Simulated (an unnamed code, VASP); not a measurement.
# CuCl in two plane-wave programs, part 2 of 2

Wanted: the spread between two codes on one cell, functional and k mesh. The cell is generated by rule, not measured, and may not be a known phase. The two relaxations start from unlike cells of this crystal (the structure described is the unnamed code's start), so only their ends are compared.

VASP 6.6.1 and the unnamed code.

So far: Starting point; the unnamed code: relaxation of cell and atoms, PBEsol; VASP: relaxation of cell and atoms, PBEsol.

## 3. VASP: relaxation of cell and atoms, PBEsol (continued)

Level of this step: PBEsol, no spin polarisation; plane waves and PAW (Cu_sv_GW, Cl); invented cell (VASP).

Numbers of over 12 decimals in the logs are rounded to 6 here.

OUTCAR, selected parts (step 3):

```text
ion  position               nearest neighbor table
   1  0.000  0.000  0.000-   3 2.34   3 2.34   4 2.34   4 2.34
   2  0.000  0.500  0.500-   3 2.34   3 2.34   4 2.34   4 2.34
   3  0.294  0.000  0.500-   1 2.34   2 2.34   1 2.34   2 2.34
   4  0.706  0.500  0.000-   1 2.34   2 2.34   2 2.34   1 2.34

  LATTYP: Found a simple tetragonal cell.
 ALAT       =     4.0783329821
 C/A-ratio  =     0.9577994522

 Subroutine GETGRP returns: Found 16 space group operations
 (whereof  8 operations were pure point group operations)

The static configuration has the point symmetry D_2d.
 The point group associated with its full space group is D_4h.

 Found    168 irreducible k-points:

   k-points           NKPTS =    168   k-points in BZ     NKDIM =    168   number of bands    NBANDS=     32

   dimension x,y,z NGX =    36 NGY =   36 NGZ =   36
   dimension x,y,z NGXF=    72 NGYF=   72 NGZF=   72

   ENCUT  =  700.0 eV  51.45 Ry    7.17 a.u.   8.43  8.80  8.80*2*pi/ulx,y,z

   NELECT =      52.0000    total number of electrons

 k-points in reciprocal lattice and weights: Automatic mesh
   0.00000000  0.00000000  0.00000000       0.001
   0.07142857  0.00000000  0.00000000       0.001
   0.14285714  0.00000000  0.00000000       0.001
   0.21428571  0.00000000  0.00000000       0.001
   0.28571429  0.00000000  0.00000000       0.001
   0.35714286  0.00000000  0.00000000       0.001
   0.42857143  0.00000000  0.00000000       0.001
   0.50000000  0.00000000  0.00000000       0.001
   0.00000000  0.10000000  0.00000000       0.003
[...]
0.42857143  0.50000000  0.50000000       0.001
   0.50000000  0.50000000  0.50000000       0.001

 average (electrostatic) potential at core
       1 -90.5125       2 -90.5125       3 -92.0330       4 -92.0330

 E-fermi :   4.6029

 k-point     1 :       0.0000    0.0000    0.0000
  band No.  band energies     occupation
    ...
     22       3.6795      2.00000
     23       3.6795      2.00000
     24       4.1384      2.00493
     25       4.6576      0.55601
     26       4.6576      0.55601
     27       5.4853     -0.00000
     28       8.7009      0.00000
     29       9.1839      0.00000
     30      11.1034      0.00000
     31      11.1034      0.00000
    ...

 k-point     2 :       0.0714    0.0000    0.0000
  band No.  band energies     occupation
    ...
     22       3.6837      2.00000
     23       3.6837      2.00000
     24       4.1384      2.00493
     25       4.6444      0.65739
     26       4.6444      0.65739
     27       5.5838     -0.00000
     28       8.7195      0.00000
     29       9.2024      0.00000
     30      11.1230      0.00000
     31      11.1230      0.00000
    ...

 k-point     3 :       0.1429    0.0000    0.0000
  band No.  band energies     occupation
    ...
     22       3.6957      2.00000
     23       3.6957      2.00000
     24       4.1383      2.00492
     25       4.6070      0.96520
     26       4.6070      0.96520
     27       5.8565     -0.00000
     28       8.7712      0.00000
     29       9.2583      0.00000
     30      11.1802      0.00000
     31      11.1802      0.00000
    ...

  Total       -0.0066789     -0.0070471     -0.0070471      0.0000000      0.0000000      0.0000000
  in kB       -0.1564750     -0.1651007     -0.1651007      0.0000000      0.0000000      0.0000000
  external PRESSURE =      -0.1622254 kB  Pullay stress =       0.0000000 kB

  energy-cutoff  :      700.00
  volume of cell :       68.39
      direct lattice vectors                 reciprocal lattice vectors
    -4.812601084  0.000000000 -0.000000000    -0.207787843  0.000000000  0.000000000
    -0.000000000 -2.665513307 -2.665513307    -0.000000000 -0.187581131 -0.187581131
    -0.000000000 -2.665513307  2.665513307    -0.000000000 -0.187581131  0.187581131

 POSITION                                       TOTAL-FORCE (eV/Angst)
 -----------------------------------------------------------------------------------
     -0.00000     -0.00000     -0.00000        -0.000000     -0.000000     -0.000000
     -0.00000     -2.66551      0.00000         0.000000     -0.000000     -0.000000
     -1.38585     -1.33276      1.33276         0.002750     -0.000000      0.000000
     -3.42675     -1.33276     -1.33276        -0.002750      0.000000     -0.000000
 -----------------------------------------------------------------------------------
    total drift:                               -0.000000     -0.000000      0.000000

  FREE ENERGIE OF THE ION-ELECTRON SYSTEM (eV)
  ---------------------------------------------------
  free  energy   TOTEN  =       -13.9751401594 eV

  energy  without entropy=      -13.9993637796  energy(sigma->0) =      -13.98321470

 reached required accuracy - stopping structural energy minimisation

 total charge
# of ion       s       p       d       f       tot
--------------------------------------------------
    1        2.188   6.320   9.079   0.005  17.591
    2        2.188   6.320   9.079   0.005  17.591
    3        1.587   3.452   0.000   0.000   5.039
    4        1.587   3.452   0.000   0.000   5.039
--------------------------------------------------
tot          7.550  19.544  18.157   0.009  45.260

[... 3 further parts left out ...]
```

This run has no spin polarisation, so a moment on Cu, if there is one, isn't seen. The run keeps the 16 symmetry operations of its start, so it cannot find a distortion of lower symmetry.

## 4. Comparison

Known differences besides the potentials themselves: VASP's data sets are picked here by the valence electrons of the unnamed code's; the cutoff is 420 eV in the unnamed code and 700 eV in VASP; the unnamed code makes its cores anew for this functional, VASP keeps those of its PBE data sets; the unnamed code adds a Pulay correction to the stress that steers its cell, VASP none. Total energies have different zeros and are not compared.

Both answers:

| quantity | unnamed code | VASP | difference |
| --- | --- | --- | --- |
| volume (Å³) | 77.86 | 68.39 | +13.85 % |
| edge a after relaxation, in the typed setting (Å) | 5.733 | 4.813 | +19.13 % |
| edge b after relaxation, in the typed setting (Å) | 3.685 | 3.770 | -2.24 % |

## 5. What came out

| Item | Value |
| --- | --- |
| difference in edge a after relaxation, in the typed setting (relaxation of cell and atoms, PBEsol) | 19 % |

The difference in edge a after relaxation, in the typed setting is 19 % (relaxation of cell and atoms, PBEsol), beyond the 1.2 % picked in this series as the mark of a large difference, as far as the stopping tolerances let one tell. The two walks of the relaxation of cell and atoms, PBEsol pair probably ended in different structures or states, so their differences don't measure the programs' agreement. What causes the difference of the relaxation of cell and atoms, PBEsol pair stays open here. How closely two codes agree says nothing of how well the functional describes the real material.

[Lines on the potential files, build, host, timing and source positions are cut from VASP's logs without a mark.]

[Logs are printed without paths, hosts, clocks, repeated set-up lines and the standing remarks that a program may print on its own settings, such as how far it seeks lower states.]

[Hosts, paths, dates, database ids (printed as entryN), source tags and the programs' standing remarks are cut or masked in the printed files.]

[VASP runs that did not converge can be left out without a line of their own.]
